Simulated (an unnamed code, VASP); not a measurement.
# AlGaP2 (AlP/GaP(110) interface): VASP beside the unnamed code, part 2 of 2

Aim: how closely do two programs agree when they are given the same cell, functional and k mesh? Of the first pair: The structure shown is the start of the unnamed-code relaxation below; VASP solves that cell, so the two are compared at the walk's first step.

VASP 6.6.1 and the unnamed code.

So far. Step 3 (VASP: single point, PBE, start cell, pair 1): The run ends at a pressure of 1.04 GPa, with forces up to 0.073 eV/Å.

**5. The unnamed code: relaxation, PBE**

This run makes the geometry at which the two programs are then compared.

The structure compared here is the end of the unnamed-code relaxation.

This is the run of step 2 again, met here at its other cell.

**6. VASP: single point, PBE, cell relaxed in part, pair 2**

The same cell, functional, mesh and smearing now go to VASP, with its own data sets.

Contents of INCAR:

```
SYSTEM = AlGaP2
PREC = Accurate
ENCUT = 500
EDIFF = 1E-06
NELM = 120
ISMEAR = -1
SIGMA = 0.01
LREAL = Auto
ALGO = Normal
GGA = PE
NBANDS = 128
LORBIT = 11
LWAVE = .FALSE.
LCHARG = .FALSE.
ISIF = 2
LASPH = .TRUE.
GGA_COMPAT = .FALSE.
EFERMI = MIDGAP
KPAR = 4
```

Contents of POSCAR:

```
AlGaP2
1.0
    3.8544390642      0.0000000000      0.0000000000
    0.0000000000      5.4510000000      0.0000000000
    0.0000000000      0.0000000000     31.3385187771
Al P Ga
8 16 8
Direct
    0.0000000000      0.0011200624      0.0000266927
    0.5000000000      0.5015020871      0.0625132289
    0.0000000000      0.0015896571      0.1250899640
    0.5000000000      0.5016181602      0.1876216830
    0.0000000000      0.0016181602      0.2501830791
    0.5000000000      0.5015896571      0.3127147981
    0.0000000000      0.0015020871      0.3752915332
    0.5000000000      0.5011200624      0.4377780694
    0.5000000000      0.7493756886      0.0000514248
    0.0000000000      0.2489671374      0.0625386336
    0.5000000000      0.7490540461      0.1250674353
    0.0000000000      0.2490348823      0.1876343389
    0.5000000000      0.7490348823      0.2501704232
    0.0000000000      0.2490540461      0.3127373268
    0.5000000000      0.7489671374      0.3752661285
    0.0000000000      0.2493756886      0.4377533373
    0.5000000000      0.7482221643      0.5002398604
    0.0000000000      0.2488202752      0.5627950230
    0.5000000000      0.7486377547      0.6252428021
    0.0000000000      0.2486424269      0.6876707900
    0.5000000000      0.7486424269      0.7501339721
    0.0000000000      0.2486377547      0.8125619600
    0.5000000000      0.7488202752      0.8750097391
    0.0000000000      0.2482221643      0.9375649017
    0.0000000000      0.0009240555      0.5003872051
    0.5000000000      0.5009637889      0.5627946438
    0.0000000000      0.0007717495      0.6252166304
    0.5000000000      0.5007560637      0.6876868041
    0.0000000000      0.0007560637      0.7501179580
    0.5000000000      0.5007717495      0.8125881317
    0.0000000000      0.0009637889      0.8750101183
    0.5000000000      0.5009240555      0.9374175570
```

Contents of KPOINTS:

```
Automatic mesh
0
Gamma
8 6 1
0 0 0
```

Potentials, in the order of the species: Al, P and Ga_d (PBE family, release 64).

Command:

```console
$ mpirun -np 4 vasp_std
```

Output:

```text
[... set-up lines as in an earlier step ...]
 entering main loop
       N       E                     dE             d eps       ncg     rms          rms(c)
DAV:   1     0.209733801365E+04    0.20973E+04   -0.78059E+04  5240   0.186E+03
DAV:   2     0.287111901424E+03   -0.18102E+04   -0.17428E+04  5680   0.538E+02
DAV:   3    -0.117741123333E+03   -0.40485E+03   -0.37515E+03  6528   0.187E+02
DAV:   4    -0.158075489084E+03   -0.40334E+02   -0.39724E+02  6424   0.569E+01
[...]
DAV:  15    -0.155956639476E+03   -0.52266E-05   -0.54320E-05  6528   0.105E-01    0.478E-03
DAV:  16    -0.155956642413E+03   -0.29363E-05   -0.37714E-05  7128   0.338E-02    0.179E-03
DAV:  17    -0.155956642580E+03   -0.16741E-06   -0.17577E-06  3744   0.913E-03
   1 F= -.15595664E+03 E0= -.15595664E+03  d E =0.000000E+00
```

OUTCAR, selected parts (step 6):

```text
  Total        7.9951734      5.9749800     -0.3015962      0.0000000      0.0000000      0.0000000
  in kB       19.4546150     14.5388886     -0.7338725      0.0000000      0.0000000      0.0000000
  external PRESSURE =      11.0865437 kB  Pullay stress =       0.0000000 kB

 POSITION                                       TOTAL-FORCE (eV/Angst)
 -----------------------------------------------------------------------------------
      0.00000      0.00611      0.00084         0.000000     -0.001428      0.003065
      1.92722      2.73369      1.95907         0.000000     -0.002822      0.001549
      0.00000      0.00867      3.92013         0.000000     -0.003644      0.001206
      1.92722      2.73432      5.87979         0.000000     -0.002836      0.001049
      0.00000      0.00882      7.84037         0.000000     -0.002836     -0.001049
      1.92722      2.73417      9.80002         0.000000     -0.003644     -0.001206
      0.00000      0.00819     11.76108         0.000000     -0.002822     -0.001549
      1.92722      2.73161     13.71932         0.000000     -0.001428     -0.003065
      1.92722      4.08485      0.00161         0.000000      0.005014      0.002044
      0.00000      1.35712      1.95987         0.000000      0.000292     -0.002262
      1.92722      4.08309      3.91943         0.000000      0.000166     -0.001590
      0.00000      1.35749      5.88018         0.000000      0.000686     -0.000732
      1.92722      4.08299      7.83997         0.000000      0.000686      0.000732
      0.00000      1.35759      9.80072         0.000000      0.000166      0.001590
[...]
-----------------------------------------------------------------------------------
    total drift:                                0.000000     -0.080813     -0.000041

  FREE ENERGIE OF THE ION-ELECTRON SYSTEM (eV)
  ---------------------------------------------------
  free  energy   TOTEN  =      -155.9566425801 eV

  energy  without entropy=     -155.9566425801  energy(sigma->0) =     -155.95664258

[... 1 part as in an earlier step ...]

[... 2 further parts left out ...]
[key lines of the parts left out:]
E-fermi :   5.3375
```

The run ends at a pressure of 1.11 GPa, with forces up to 0.0054 eV/Å.

**7. Comparison**

What differs besides the data sets and the points named for the pairs above, as far as they apply: the cutoff is 420 eV in the unnamed code and 500 eV in VASP (PREC = Accurate, projectors in real space). Total energies have different zeros and are not compared.

The two programs side by side:

```
              quantity  unnamed  VASP  difference
        pressure (GPa)    1.19   1.11       +0.08
gap on the k mesh (eV)   1.234  1.234       0.000
```

The largest component of a force difference here is 5 meV/Å. A gap on the mesh is an upper bound, since the band edges may lie between its points.

**8. Results**

```yaml
r_m_s_force_difference_single_point_pbe_start_cell_pair_1: 1.3 meV/Å
difference_in_gap_on_the_k_mesh_single_point_pbe_cell_relaxed_in_part_pair_2: 2.3e-4 eV
```

**Reading.** The r.m.s. force difference is 1.3 meV/Å (single point, PBE, start cell, pair 1), within the 12 meV/Å picked in this series as the mark of a large difference. How closely two codes agree says nothing of how well the functional describes the real material.

[Lines on the potential files, build, host, timing and source positions are cut from VASP's logs without a mark.]

[Logs are printed without paths, hosts, clocks, repeated set-up lines and the standing remarks that a program may print on its own settings, such as how far it seeks lower states.]

[Hosts, paths, dates, database ids (printed as entryN), source tags and the programs' standing remarks are cut or masked in the printed files.]

[VASP runs that did not converge can be left out without a line of their own.]
